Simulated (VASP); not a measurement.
These are LDA (Ceperley-Alder, Perdew-Zunger), VASP's LDA PAW potentials (set 64) (plane waves; VASP) values and carry that method's errors.

The input files of a VASP run:

INCAR:
```
SYSTEM = FeS
PREC = Accurate
ENCUT = 400
EDIFF = 1E-7
NELM = 100
ALGO = Normal
LREAL = .FALSE.
LASPH = .TRUE.
ISMEAR = 0
SIGMA = 0.05
LMAXMIX = 4
LWAVE = .FALSE.
LCHARG = .FALSE.
LORBIT = 11
ICHARG = 11
```

**POSCAR**
```
FeS
1
    3.5156805060     0.0000000000     0.0000000000
    0.0000000000     3.5156805060     0.0000000000
    0.0000000000     0.0000000000     4.8537575707
Fe S
2 2
Direct
  0.5000000000   0.5000000000   0.0000000000
  0.0000000000   0.0000000000   0.0000000000
  0.5000000000   0.0000000000   0.2471572064
  0.0000000000   0.5000000000   0.7528427936
```

### KPOINTS
```
k-points along high-symmetry lines
10
Line-mode
Reciprocal
  0.000000   0.000000   0.000000 ! GAMMA
  0.000000   0.500000   0.000000 ! X

  0.000000   0.500000   0.000000 ! X
  0.500000   0.500000   0.000000 ! M

  0.500000   0.500000   0.000000 ! M
  0.000000   0.000000   0.000000 ! GAMMA

  0.000000   0.000000   0.000000 ! GAMMA
  0.000000   0.000000   0.500000 ! Z

  0.000000   0.000000   0.500000 ! Z
  0.000000   0.500000   0.500000 ! R

  0.000000   0.500000   0.500000 ! R
  0.500000   0.500000   0.500000 ! A

  0.500000   0.500000   0.500000 ! A
  0.000000   0.000000   0.500000 ! Z

  0.000000   0.500000   0.000000 ! X
  0.000000   0.500000   0.500000 ! R

  0.500000   0.500000   0.000000 ! M
  0.500000   0.500000   0.500000 ! A
```

POTCAR, in this order: Fe S (LDA.64 set). Program: vasp_std. Read from the step before: CHGCAR.

What VASP printed:

### OUTCAR
```
 ion  position               nearest neighbor table
   1  0.500  0.500  0.000-   3 2.13   4 2.13   3 2.13   4 2.13   2 2.49   2 2.49   2 2.49   2 2.49
  LATTYP: Found a simple tetragonal cell.
 ALAT       =     3.5156805060
 C/A-ratio  =     1.3806025782
 Subroutine PRICEL returns:
 Original cell was already a primitive cell.
 Subroutine GETGRP returns: Found 16 space group operations
The static configuration has the point symmetry D_2d.
 The point group associated with its full space group is D_4h.
The dynamic configuration has the point symmetry D_2d.
 Subroutine INISYM returns: Found 16 space group operations
   k-points           NKPTS =     90   k-points in BZ     NKDIM =     90   number of bands    NBANDS=     18
   number of dos      NEDOS =    301   number of ions     NIONS =      4
   total plane-waves  NPLWV =  18432
   dimension x,y,z NGX =    24 NGY =   24 NGZ =   32
   dimension x,y,z NGXF=    48 NGYF=   48 NGZF=   64
   ions per type =               2   2
   PREC   = accura    normal or accurate (medium, high low for compatibility)
   ISTART =      0    job   : 0-new  1-cont  2-samecut
   ICHARG =     11    charge: 1-file 2-atom 10-const
   ISPIN  =      1    spin polarized calculation?
   LNONCOLLINEAR =      F non collinear calculations
   LSORBIT =      F    spin-orbit coupling
   INIWAV =      1    electr: 0-lowe 1-rand  2-diag
   ENCUT  =  400.0 eV  29.40 Ry    5.42 a.u.   5.73  5.73  7.92*2*pi/ulx,y,z
   NELM   =    100;   NELMIN=  2; NELMDL= -5     # of ELM steps
   EDIFF  = 0.1E-06   stopping-criterion for ELM
   LREAL  =      F    real-space projection
   NLSPLINE    = F    spline interpolate recip. space projectors
   LMAXMIX     =    4 max onsite mixed and CHGCAR
   VOSKOWN=      0    Vosko Wilk Nusair interpolation
   EDIFFG = 0.1E-05   stopping-criterion for IOM
   NSW    =      0    number of steps for IOM
   NBLOCK =      1;   KBLOCK =      1    inner block; outer block
   IBRION =     -1    ionic relax: 0-MD 1-quasi-New 2-CG
   NFREE  =      0    steps in history (QN), initial steepest desc. (CG)
   ISIF   =      2    stress and relaxation
   ISYM   =      2    0-nonsym 1-usesym 2-fastsym
   TEIN   =    0.0    initial temperature
   TEBEG  =    0.0;   TEEND  =   0.0 temperature during run
   SMASS  =  -3.00    Nose mass-parameter (am)
   PSTRESS=    0.0 pullay stress
   NELECT =      28.0000    total number of electrons
   EFERMI =   0.00;   METHOD = LEGACY
   ISMEAR =     0;   SIGMA  =   0.05  broadening in eV -4-tet -1-fermi 0-gaus
   IALGO  =     38    algorithm
   LDIAG  =      T    sub-space diagonalisation (order eigenvalues)
   IMIX   =      4    mixing-type and parameters
     AMIX     =   0.40;   BMIX     =  1.00
     AMIX_MAG =   1.60;   BMIX_MAG =  1.00
     AMIN     =   0.10
   GGA     = CA    functional components
   VOSKOWN =     0    Vosko Wilk Nusair interpolation
   LHFCALC =     F    Hartree Fock is set to
   LHFONE  =     F    Hartree Fock one center treatment
   AEXX    =    0.0000 exact exchange contribution
   IVDW    =     0    specifies the selected vdW correction
   LEPSILON=     F    determine dielectric tensor
   LRPA    =     F    only Hartree local field effects (RPA)
  energy-cutoff  :      400.00
  volume of cell :       59.99
      direct lattice vectors                 reciprocal lattice vectors
     3.515680506  0.000000000  0.000000000     0.284439954  0.000000000  0.000000000
     0.000000000  3.515680506  0.000000000     0.000000000  0.284439954  0.000000000
     0.000000000  0.000000000  4.853757571     0.000000000  0.000000000  0.206025947
 k-point     1 :   0.0000 0.0000 0.0000  plane waves:    1067
 k-point     2 :   0.0000 0.0556 0.0000  plane waves:    1069
 k-point     3 :   0.0000 0.1111 0.0000  plane waves:    1083
 k-point     4 :   0.0000 0.1667 0.0000  plane waves:    1089
 k-point     5 :   0.0000 0.2222 0.0000  plane waves:    1091
 k-point     6 :   0.0000 0.2778 0.0000  plane waves:    1094
 k-point     7 :   0.0000 0.3333 0.0000  plane waves:    1088
 k-point     8 :   0.0000 0.3889 0.0000  plane waves:    1088
 k-point     9 :   0.0000 0.4444 0.0000  plane waves:    1092
...
```

**OSZICAR**
```
       N       E                     dE             d eps       ncg     rms          rms(c)
DAV:   1     0.193994405022E+03    0.19399E+03   -0.11142E+04  3256   0.140E+03
DAV:   2    -0.981966977383E+01   -0.20381E+03   -0.19847E+03  3240   0.341E+02
DAV:   3    -0.294594954708E+02   -0.19640E+02   -0.18714E+02  4302   0.113E+02
DAV:   4    -0.303880413835E+02   -0.92855E+00   -0.91493E+00  4020   0.268E+01
DAV:   5    -0.304167632364E+02   -0.28722E-01   -0.28714E-01  4164   0.421E+00
DAV:   6    -0.304176318877E+02   -0.86865E-03   -0.86862E-03  4260   0.696E-01
DAV:   7    -0.304176526727E+02   -0.20785E-04   -0.20785E-04  4398   0.901E-02
DAV:   8    -0.304176528978E+02   -0.22517E-06   -0.22477E-06  4062   0.921E-03
DAV:   9    -0.304176529084E+02   -0.10561E-07   -0.10653E-07  2332   0.130E-03
   1 F= -.30417653E+02 E0= -.30415313E+02  d E =-.467991E-02
```

File OUTCAR:
```
 val. band max:        5.6338387167   @ k =   0.0000   0.1667   0.5000

 cond. band min:       5.6874369877   @ k =   0.3889   0.5000   0.0000



 k-point     1 :       0.0000    0.0000    0.0000
  band No.  band energies     occupation
      1      -9.7254      2.00000
      2      -7.9423      2.00000
      3      -1.0137      2.00000
      4       0.5020      2.00000
      5       0.6059      2.00000
      6       0.6059      2.00000
      7       1.4504      2.00000
      8       1.4504      2.00000
      9       2.1090      2.00000
     10       4.8160      2.00000
     11       5.3401      2.00000
     12       5.6117      1.56427
     13       5.8688      0.00000
     14       5.8688      0.00000
     15       6.6577      0.00000
     16       6.8610      0.00000
     17       8.6230      0.00000
     18       8.6236      0.00000

 k-point     2 :       0.0000    0.0556    0.0000
  band No.  band energies     occupation
      1      -9.7026      2.00000
      2      -7.9416      2.00000
      3      -0.9825      2.00000
      4       0.5234      2.00000
      5       0.5750      2.00000
      6       0.6081      2.00000
      7       1.3958      2.00000
      8       1.4428      2.00000
      9       2.1363      2.00000
     10       4.8039      2.00000
     11       5.3349      2.00000
     12       5.5812      1.89918
     13       5.7163      0.02930
     14       5.8344      0.00000
     15       6.6652      0.00000
     16       6.9736      0.00000
     17       8.4920      0.00000
     18       8.6076      0.00000

 k-point     3 :       0.0000    0.1111    0.0000
  band No.  band energies     occupation
      1      -9.6352      2.00000
      2      -7.9409      2.00000
      3      -0.8900      2.00000
      4       0.4865      2.00000
      5       0.5858      2.00000
      6       0.6153      2.00000
      7       1.2386      2.00000
      8       1.4201      2.00000
      9       2.2165      2.00000
     10       4.7485      2.00000
...
```

The density is held fixed in this step, so its total energy and stress have no physical meaning.

The structure comes from a computed database's FeS entry (P4/nmm); how it stands against other phases isn't given here. It was relaxed first, which changed the volume by -12 %. The run is not spin-polarised, so no magnetic state was tried.
